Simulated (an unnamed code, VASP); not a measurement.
## TiTeSe in two plane-wave programs

One calculation is typed for both programs; each brings its own data sets. How far apart do they land? Of the first pair: The structure shown is the start of the unnamed-code relaxation below; VASP solves that cell, so the two are compared at the walk's first step.

Program: the unnamed code. Level of theory: plane waves, with VASP 6.6.1 beside it; PBEsol. Results are calculated unless marked as measured.

## 1. The starting structure

The cell holds 3 atoms: 1 Ti, 1 Se and 1 Te. Cell: a = 3.641 Å, b = 3.588 Å, c = 30.000 Å, α = 90.0°, β = 90.0°, γ = 120.5°. Vacuum lies along c.

## 2. The unnamed code: relaxation, PBEsol

The unnamed code runs on its PAW soft_1 files.

The two programs are compared at the cell with which this relaxation starts, whose forces are those of its first step.

The input, input.yaml:

```yaml
crystal:
  lattice:
    - [3.6414286744, 0.0, 0.0]
    - [-1.8207143372, 3.0917350374, 0.0]
    - [0.0, 0.0, 30.0]
  atoms:
    - { symbol: Ti, position: [-0.000157878, -0.0003157561, 0.3369930305] }
    - { symbol: Se, position: [0.3342556897, 0.6685113794, 0.384226468] }
    - { symbol: Te, position: [0.6659021883, 0.3318043767, 0.2754471681] }
  periodic: [true, true, false]
kpoints:
  mp_grid: { grid: [15, 15, 1] }
hamiltonian:
  xc: pbesol
  pseudopotentials: { kind: paw, paw: { folder: soft_1 }, xc_functional: pbe }
scf:
  occupations: { method: methfessel_paxton, width: 0.2 }
output:
  forces: true
  stress: true
  eigenvalues: true
relax:
  adjacent_minimum: "off"
  f_tol: 0.001
  max_steps: 60
```

Run with:

```sh
dft run input.yaml --threads 4 --pin off --max-ram 16384MiB --backend cpu --events-out ev --progress --plain --runs-dir out
```

Numbers of over 12 decimals in the logs are rounded to 6 here.

What it wrote:

```text
Warning: output.stress: scf.convergence.dr2_threshold = 1e-9 eV (the default of a walk held to its f_tol) is looser than the 3e-10 eV advised for a printed stress (1e-10 eV for each atom of the cell: 3). What an SCF threshold leaves in a stress goes as its square root, and in the free energy as the threshold itself, and one threshold admits the most on a small cell: [figures from the program's tests cut] Every solve  [...]
Engine: dft, aarch64-unknown-linux-gnu
Pseudopotentials: kind: paw
Pseudopotential: Ti, paw, valence charge 12, recommended cutoff 420 eV (normal), soft_1/Ti.paw
Pseudopotential: Se, paw, valence charge 16, recommended cutoff 420 eV (normal), soft_1/Se.paw
Pseudopotential: Te, paw, valence charge 16, recommended cutoff 420 eV (normal), soft_1/Te.paw
Functional definition: PBEsol
  exchange = pbesol_x
  correlation = pbesol_c
Crystal: 3 atoms, lattice volume = 337.750 Å³
Basis set: ecut = 420 eV, 6521 PW (Γ), exchange–correlation on 50×48×432 points (8 copies of the dense FFT grid, shifted against one another)
Bands: 27, of which v1, the nominal top of the filled ones, is band 22 counted from 1 (21 counted from 0)
Symmetry: 2 space group operations
Space group: Cm (ITA 8), of the structure as read, at distance tolerance 7.0e-5 Å
k-points: 64 of 225 (time reversal used)
Non-local potential: Ti, projectors of the file, l = 0: 3, l = 1: 2, l = 2: 3, l = 3: 1
Non-local potential: Se, projectors of the file, l = 0: 2, l = 1: 2, l = 2: 3, l = 3: 1
Non-local potential: Te, projectors of the file, l = 0: 2, l = 1: 2, l = 2: 2, l = 3: 1
PAW form: soft (Blöchl's): semilocal exchange-correlation on the pseudo side does not see the compensation charge
PAW frozen core: Ti, regenerated for the run's functional, and the local potential with it (the file was generated under x = pbe(κ = 0.804, μ = 0.219515), c = pbe(β = 0.066725))
PAW frozen core: Se, regenerated for the run's functional, and the local potential with it (the file was generated under x = pbe(κ = 0.804, μ = 0.219515), c = pbe(β = 0.066725))
PAW frozen core: Te, regenerated for the run's functional, and the local potential with it (the file was generated under x = pbe(κ = 0.804, μ = 0.219515), c = pbe(β = 0.066725))
PAW one-centre angular grid: Ti, 590 points (default); XC on 64 Gauss nodes
PAW one-centre angular grid: Se, 590 points (default); XC on 64 Gauss nodes
PAW one-centre angular grid: Te, 590 points (default); XC on 64 Gauss nodes
Initial density: superposition of atomic densities (neutral atoms: chi_scale 0, normalization atom)
Initial wavefunctions: pseudopotential atomic-orbital guess
Functional: x = pbesol(κ = 0.804, μ = 0.123457), c = pbesol(β = 0.046)
SCF iter   1: F=—  HF=-14802.922274 eV  |F-HF|=—  |Δ(HF+E_count)|=         —  Δρ=1.68e-2  dr2=2.07e0  ethr=3.10e-3  ⟨swp⟩=13.4  Hψ=11583  notcnv=0
preconditioner: auto → LDOS  [metal: Δε(μ)=0.036 eV  Ē_g=7.046 eV  σ=0.200 eV  W_gap=0.15  n_scr=18 (ndim 8)  ℏωp=8.1 eV  f_vac=0.753  D(μ)=1.29/eV (n_scr^D=6)  β→1.0]
SCF iter   2: F=—  HF=-14803.273796 eV  |F-HF|=—  |Δ(HF+E_count)|=   3.52e-1  S|Δr|=    0.00e0  Δρ=1.46e-2  dr2=5.88e0  ethr=3.10e-3  ⟨swp⟩=4.9  Hψ=4946  notcnv=0  recentre
SCF iter   3: F=—  HF=-14802.463074 eV  |F-HF|=—  |Δ(HF+E_count)|=   8.11e-1  S|Δr|=    0.00e0  Δρ=4.56e-3  dr2=3.15e-1  ethr=3.10e-3  ⟨swp⟩=4.2  Hψ=4370  notcnv=0
SCF iter   4: F=—  HF=-14802.432503 eV  |F-HF|=—  |Δ(HF+E_count)|=   3.06e-2  S|Δr|=    0.00e0  Δρ=2.04e-3  dr2=2.40e-2  ethr=7.16e-4  ⟨swp⟩=2.2  Hψ=2630  notcnv=0
SCF iter   5: F=—  HF=-14802.430665 eV  |F-HF|=—  |Δ(HF+E_count)|=   1.84e-3  S|Δr|=    0.00e0  Δρ=6.03e-4  dr2=1.55e-3  ethr=5.45e-5  ⟨swp⟩=3.0  Hψ=3138  notcnv=0
SCF iter   6: F=—  HF=-14802.430524 eV  |F-HF|=—  |Δ(HF+E_count)|=   1.41e-4  S|Δr|=    0.00e0  Δρ=2.34e-4  dr2=1.83e-4  ethr=3.51e-6  ⟨swp⟩=3.9  Hψ=3891  notcnv=0
[...]
SCF 1 converged in 9 iterations: F = -14802.430625 eV  dr2 = 3.76e-8
  greatest PAW one-centre occupation: 1.000 electrons in one spin orbital (limit 2), on the Se atom at site 1 (counted from 0), in its partial waves of l = 2
relax step   1: F+E_penalty+E_count = -14802.43062545 eV  Δ(F+E_penalty+E_count) = +0.000e0 eV  max|allowed force component| = 8.781e-2 eV/Å  Δτ_max = 0.0000 Å  (9 SCF iters, dr2 threshold 1.00e-7 eV, accepted)
[...]
relax step   2: F+E_penalty+E_count = -14802.43080705 eV  Δ(F+E_penalty+E_count) = -1.816e-4 eV  max|allowed force component| = 9.743e-2 eV/Å  Δτ_max = 0.0178 Å  (6 SCF iters, dr2 threshold 4.82e-7 eV, accepted)
[...]
relax step   3: F+E_penalty+E_count = -14802.43143827 eV  Δ(F+E_penalty+E_count) = -6.312e-4 eV  max|allowed force component| = 9.256e-3 eV/Å  Δτ_max = 0.0087 Å  (5 SCF iters, dr2 threshold 5.93e-7 eV, accepted)
[...]
relax step   4: F+E_penalty+E_count = -14802.43144855 eV  Δ(F+E_penalty+E_count) = -1.028e-5 eV  max|allowed force component| = 6.420e-3 eV/Å  Δτ_max = 0.0017 Å  (4 SCF iters, dr2 threshold 5.35e-9 eV, accepted)
[...]
relax step   5: F+E_penalty+E_count = -14802.43145185 eV  Δ(F+E_penalty+E_count) = -3.298e-6 eV  max|allowed force component| = 4.282e-5 eV/Å  Δτ_max = 0.0007 Å  (5 SCF iters, dr2 threshold 2.58e-9 eV, accepted)
[...]
relax step   6: F+E_penalty+E_count = -14802.43145185 eV  Δ(F+E_penalty+E_count) = -1.710e-10 eV  max|allowed force component| = 4.400e-5 eV/Å  Δτ_max = 0.0000 Å  (2 SCF iters, accepted)
SCF converged after 2 iterations
Stability not checked: this state was not tested for a lower state beside it, because cold or Methfessel-Paxton smearing, or corrected tetrahedra, fill the levels in a way that the test cannot read (fill_not_monotonic; see scf.lower_state_search)
Free energy (F): -14802.431452 eV
Harris-Foulkes:  -14802.431452 eV  (|F-HF|=9.40e-10)
Internal energy: -14802.432132 eV  (E = F + TS)
E sigma→0 (E₀):  -14802.431622 eV
Entropy (-TS):   0.000680 eV (0.227 meV/atom)
Fermi energy:    -4.917049 eV
--- Per-component energies (eV) ---
  E_band       = -1453.174610
  E_kinetic    = 563.680745
  E_local      = -95472.544954  (includes V_loc(G=0)·N_el)
  E_nonlocal   = -222.691100
  E_hartree    = 47387.199291
  E_xc         = -321.580322
  E_vxc        = -337.485528  (∫ρ·V_xc dr)
  E_paw        = -7696.910885  (= ΣΔE_a)
  E_vpaw       = -758.532052  (= ΣTr[D̂ρ^β])
  E_aug_tail   = -0.000362  (compensation charges beyond the density's cutoff)
  E_ewald      = 40958.892808
  E_core_change = 1.522648  (= ΣΔE_core)
  E_smearing   = 0.000680  (= −TS)
  E_closure    = 0.000000  (closes the sum)
  Σ components = -14802.431452   (vs F -14802.431452, Δ=0.00e0)
--- Forces (eV/Å), atoms counted from 1 ---
  atom   1  Ti    -0.00000000     0.00004232     0.00004464
  atom   2  Se    -0.00000000    -0.00003459    -0.00000207
  atom   3  Te    -0.00000000    -0.00000725    -0.00004065
  max |Σ_I F_I| component: 1.92e-6 eV/Å
--- 2D stress c σ (N/m, compression-positive) ---
       -1.033905      -0.000000      -0.000000
       -0.000000      -0.253280       0.000000
        0.000000       0.000000       0.000000
  P = ½ c Tr σ = -0.6436 N/m
--- Band table (eV; the first three rows and the last of 64) ---
  k-point 0: bands = [... 18 lower, -7.1471, -6.7201, -4.6130, -4.5335, -4.1401, -3.9656, -3.8152, -1.3967, ... 1 higher]
  k-point 1: bands = [... 18 lower, -7.2617, -6.5148, -4.8229, -4.8012, -4.2951, -3.8150, -3.7054, -1.6708, ... 1 higher]
  k-point 2: bands = [... 18 lower, -7.2518, -6.3008, -5.6255, -5.1249, -4.4050, -3.6172, -3.6100, -2.2156, ... 1 higher]
  k-point 63: bands = [... 18 lower, -7.9162, -7.8055, -7.1010, -6.6447, -4.2818, -3.7534, -3.5534, -2.6196, ... 1 higher]
--- Relaxed structure (6 steps of the walk, 6 accepted, 0 SCFs on fresh bases) ---
  F+E_penalty+E_count = -14802.43145185 eV   max|allowed force component| = 4.400e-5 eV/Å
  cell:  # Å, volume = 337.7500 Å³
    - [3.6414286744, 0.0, 0.0]
    - [-1.8207143372, 3.0917350374, 0.0]
    - [0.0, 0.0, 30.0]
  atoms:
    - { symbol: Ti, position: [-0.000396359, -0.000792718, 0.337035] }
    - { symbol: Se, position: [0.335187, 0.670374, 0.383919] }
    - { symbol: Te, position: [0.665209, 0.330419, 0.275712] }
```

The job ended after 64 s (4 threads of Arm Neoverse V2, shared host; peak memory 0.97 GiB).

## 3. VASP: single point, PBEsol, start cell, pair 1

The same cell, functional, mesh and smearing now go to VASP, with its own data sets.

Lines of VASP's logs that name or quote its potential files are left out.

The input, INCAR:

```
SYSTEM = TiTeSe
PREC = Accurate
ENCUT = 400
EDIFF = 1E-06
NELM = 120
ISMEAR = 1
SIGMA = 0.2
LREAL = .FALSE.
ALGO = Normal
GGA = PS
NBANDS = 18
LASPH = .TRUE.
LORBIT = 11
LWAVE = .FALSE.
LCHARG = .FALSE.
ISIF = 2
LDIPOL = .TRUE.
IDIPOL = 3
DIPOL = 0.5 0.5 0.332
LVHAR = .TRUE.
GGA_COMPAT = .FALSE.
NELMDL = -8
KPAR = 2
```

The input, POSCAR:

```
TiTeSe
1.0
    3.6414286744      0.0000000000      0.0000000000
   -1.8207143372      3.0917350374      0.0000000000
    0.0000000000      0.0000000000     30.0000000000
Ti Se Te
1 1 1
Direct
    0.9998421598      0.9996843196      0.3369930333
    0.3342556808      0.6685113617      0.3842264667
    0.6659021532      0.3318043065      0.2754471667
```

The input, KPOINTS:

```
Automatic mesh
0
Gamma
15 15 1
0 0 0
```

The projector-augmented-wave data sets are Ti_sv, Se and Te (PBE family, release 64).

Run with:

```sh
mpirun -np 2 vasp_std
```

What it wrote:

```text
[banner, memory and clock lines left out]
running    2 mpi-ranks, on    1 nodes
 distrk:  each k-point on    1 cores,    2 groups
 distr:  one band on    1 cores,    1 groups

 POSCAR found type information on POSCAR TiSeTe
 POSCAR found :  3 types and       3 ions
|                                                                             |
|               ----> ADVICE to this user running VASP <----                  |
|                                                                             |
|     You enforced a specific xc type in the INCAR file but a different       |
|     [... a line on the potential file left out ...]
|     I HOPE YOU KNOW WHAT YOU ARE DOING!                                     |
|                                                                             |

 LDA part: xc-table for (Slater+PW92), standard interpolation
 POSCAR, INCAR and KPOINTS ok, starting setup
 FFT: planning ... GRIDC
 FFT: planning ... GRID_SOFT
 FFT: planning ... GRID
 WAVECAR not read
 entering main loop
       N       E                     dE             d eps       ncg     rms          rms(c)
DAV:   1     0.147791741127E+03    0.14779E+03   -0.94225E+03  2816   0.814E+02
DAV:   2     0.774029179470E-01   -0.14771E+03   -0.14463E+03  3080   0.220E+02
DAV:   3    -0.200047839153E+02   -0.20082E+02   -0.19996E+02  4172   0.735E+01
DAV:   4    -0.209766386434E+02   -0.97185E+00   -0.96838E+00  3160   0.158E+01
DAV:   5    -0.210574102370E+02   -0.80772E-01   -0.80740E-01  3668   0.373E+00
DAV:   6    -0.210581326022E+02   -0.72237E-03   -0.72232E-03  3244   0.437E-01
DAV:   7    -0.210581574423E+02   -0.24840E-04   -0.24840E-04  3646   0.670E-02
DAV:   8    -0.210581576194E+02   -0.17710E-06   -0.17704E-06  3160   0.670E-03    0.127E+01
DAV:   9    -0.202674188538E+02    0.79074E+00   -0.35598E+01  2866   0.417E+01    0.125E+01
DAV:  10    -0.189312318270E+02    0.13362E+01   -0.31367E+01  3150   0.359E+01    0.597E+00
DAV:  11    -0.184592801888E+02    0.47195E+00   -0.17787E+00  2588   0.980E+00    0.212E+00
DAV:  12    -0.184398679133E+02    0.19412E-01   -0.64938E-01  3312   0.529E+00    0.151E+00
DAV:  13    -0.184193557285E+02    0.20512E-01   -0.21047E-01  2826   0.355E+00    0.581E-01
DAV:  14    -0.184175863359E+02    0.17694E-02   -0.23361E-02  2552   0.125E+00    0.273E-01
[...]
DAV:  22    -0.184175826121E+02   -0.42865E-04   -0.43342E-06  2668   0.126E-02    0.807E-03
DAV:  23    -0.184176069320E+02   -0.24320E-04   -0.79535E-07  2372   0.414E-03    0.708E-03
DAV:  24    -0.184176209375E+02   -0.14006E-04   -0.73446E-07  2236   0.502E-03    0.318E-03
DAV:  25    -0.184176338520E+02   -0.12914E-04   -0.50222E-07  2172   0.307E-03    0.139E-03
DAV:  26    -0.184176412074E+02   -0.73554E-05   -0.23248E-07  2020   0.211E-03    0.527E-04
DAV:  27    -0.184176434787E+02   -0.22714E-05   -0.45873E-08  1790   0.977E-04    0.682E-04
DAV:  28    -0.184176451462E+02   -0.16674E-05   -0.24473E-08  1724   0.682E-04    0.408E-04
DAV:  29    -0.184176461456E+02   -0.99945E-06   -0.26010E-08  1758   0.770E-04
   1 F= -.18417646E+02 E0= -.18417854E+02  d E =0.624898E-03
```

Hardware: 2 MPI ranks of Intel Xeon Platinum 8259CL at 2.50GHz (Skylake/Cascade Lake), shared host.

OUTCAR, selected parts (step 3):

```text
ion  position               nearest neighbor table
   1  1.000  1.000  0.337-   2 2.51   2 2.52   2 2.52   3 2.77   3 2.79   3 2.79
   2  0.334  0.669  0.384-   1 2.51   1 2.52   1 2.52
   3  0.666  0.332  0.275-   1 2.77   1 2.79   1 2.79

  LATTYP: Found a base centered orthorhombic cell.
 ALAT       =     3.6414286744
 B/A-ratio  =     1.6980890271
 C/A-ratio  =     8.2385246788

 Subroutine GETGRP returns: Found  2 space group operations
 (whereof  2 operations were pure point group operations)

The static configuration has the point symmetry C_1h.

 Found     64 irreducible k-points:

   k-points           NKPTS =     64   k-points in BZ     NKDIM =     64   number of bands    NBANDS=     18

   dimension x,y,z NGX =    24 NGY =   24 NGZ =  196
   dimension x,y,z NGXF=    48 NGYF=   48 NGZF=  392

   ENCUT  =  400.0 eV  29.40 Ry    5.42 a.u.   5.94  5.85 48.92*2*pi/ulx,y,z

   NELECT =      24.0000    total number of electrons

 k-points in reciprocal lattice and weights: Automatic mesh
   0.00000000  0.00000000  0.00000000       0.004
   0.06666667  0.00000000  0.00000000       0.018
   0.13333333  0.00000000  0.00000000       0.018
   0.20000000  0.00000000  0.00000000       0.018
   0.26666667  0.00000000  0.00000000       0.018
   0.33333333  0.00000000  0.00000000       0.018
   0.40000000  0.00000000  0.00000000       0.018
   0.46666667 -0.00000000  0.00000000       0.018
   0.00000000  0.06666667  0.00000000       0.009
[...]
0.00000000  0.46666667  0.00000000       0.009
   0.06666667  0.46666667  0.00000000       0.009

 dipolmoment           0.000000      0.000000      0.010728 electrons x Angstroem

 average (electrostatic) potential at core
       1 -83.9793       2 -60.6090       3 -96.5154

 E-fermi :  -2.5940

 k-point     1 :       0.0000    0.0000    0.0000
  band No.  band energies     occupation
    ...
      6     -14.4999      2.00000
      7      -7.2424      2.00000
      8      -4.8982      2.00000
      9      -4.7870      2.00000
     10      -4.4028      2.00000
     11      -2.2816     -0.04965
     12      -2.2084     -0.02003
     13      -1.8342     -0.00000
     14      -1.6301     -0.00000
     15      -1.4837     -0.00000
    ...

 k-point     2 :       0.0667    0.0000    0.0000
  band No.  band energies     occupation
    ...
      7      -7.1851      2.00000
      8      -5.1253      2.00000
      9      -4.8042      2.00000
     10      -4.2129      2.00000
     11      -2.5796      0.87882
     12      -2.3879     -0.05604
     13      -2.0170     -0.00035
     14      -1.4389     -0.00000
     15      -1.3733     -0.00000
     16       0.5806     -0.00000
    ...

 k-point     3 :       0.1333    0.0000    0.0000
  band No.  band energies     occupation
    ...
      8      -5.5387      2.00000
      9      -4.7930      2.00000
     10      -4.0088      2.00000
     11      -3.3932      2.00000
     12      -2.6779      1.64573
     13      -2.1284     -0.00482
     14      -1.3028     -0.00000
     15      -1.2092     -0.00000
     16       0.0402     -0.00000
     17       0.7349     -0.00000
    ...

  Total       -0.9067579     -0.2999974     -0.2390094      0.0000000      0.0780579      0.0000000
  in kB       -4.3013681     -1.4230912     -1.1337836      0.0000000      0.3702816      0.0000000
  external PRESSURE =      -2.2860810 kB  Pullay stress =       0.0000000 kB

  energy-cutoff  :      400.00
  volume of cell :      337.75
      direct lattice vectors                 reciprocal lattice vectors
     3.641428674  0.000000000  0.000000000     0.274617489  0.161721491  0.000000000
    -1.820714337  3.091735037  0.000000000     0.000000000  0.323442982  0.000000000
     0.000000000  0.000000000 30.000000000     0.000000000  0.000000000  0.033333333

 POSITION                                       TOTAL-FORCE (eV/Angst)
 -----------------------------------------------------------------------------------
      1.82071      3.09076     10.10979         0.000000     -0.019630      0.018079
     -0.00000      2.06686     11.52679         0.000000      0.035073     -0.058011
      1.82071      1.02585      8.26342        -0.000000     -0.015444      0.039932
 -----------------------------------------------------------------------------------
    total drift:                                0.000000      0.000153      0.000320

  FREE ENERGIE OF THE ION-ELECTRON SYSTEM (eV)
  ---------------------------------------------------
  free  energy   TOTEN  =       -18.4176461456 eV

  energy  without entropy=      -18.4182710435  energy(sigma->0) =      -18.41785444

 vacuum level on the upper side and lower side of the slab         2.417         2.245

 total charge
# of ion       s       p       d       tot
------------------------------------------
    1        2.178   6.146   1.873  10.196
    2        1.468   2.379   0.034   3.880
    3        1.391   1.978   0.038   3.407
--------------------------------------------------
tot          5.036  10.502   1.945  17.483

[... 3 further parts left out ...]
```

The run ends at a pressure of -0.23 GPa, with forces up to 0.068 eV/Å.

## 4. Side by side

Known differences besides the potentials themselves: the unnamed code cuts the interaction across the vacuum, VASP repeats the sheet with a dipole correction (LDIPOL); the data sets hold 44 valence electrons in the unnamed code (on its PAW soft_1 files) and 24 in VASP; the cutoff is 420 eV in the unnamed code and 400 eV in VASP; the unnamed code makes its cores anew for this functional, VASP keeps those of its PBE data sets. Total energies have different zeros and are not compared.

Forces (eV/Å; atoms numbered as in POSCAR):

| atom | unnamed code x, y, z | VASP x, y, z |
| --- | --- | --- |
| Ti1 | 0.000, -0.019, 0.022 | 0.000, -0.020, 0.018 |
| Se2 | 0.000, 0.034, -0.088 | 0.000, 0.035, -0.058 |
| Te3 | 0.000, -0.015, 0.066 | 0.000, -0.015, 0.040 |

The forces differ by 13 meV/Å r.m.s., which is 46.8 % of the r.m.s. force of 0.028 eV/Å (both taken over all components). Where the cell holds vacuum, a pressure given here is an average over it and none of the material.

## 5. What the set-up changes

Further runs change the set-up of one program: the unnamed code's method, potentials or start, or VASP's data sets, cutoff or form of LDA. The table gives that difference for each run.

| run | r.m.s. force difference (meV/Å) |
| --- | --- |
| as above | 13 |
| VASP with the data sets Ti_sv, Se and Te_sv_GW and a cutoff of 520 eV | 9.5 |

## 6. The unnamed code: relaxation, PBEsol

This run makes the geometry at which the two programs are then compared.

The structure compared here is the end of the unnamed-code relaxation.

This is the run of step 2 again, met here at its other cell.

[end of part 1 of 2]

[Lines on the potential files, build, host, timing and source positions are cut from VASP's logs without a mark.]

[Logs are printed without paths, hosts, clocks, repeated set-up lines and the standing remarks that a program may print on its own settings, such as how far it seeks lower states.]

[Hosts, paths, dates, database ids (printed as entryN), source tags and the programs' standing remarks are cut or masked in the printed files.]

[VASP runs that did not converge can be left out without a line of their own.]
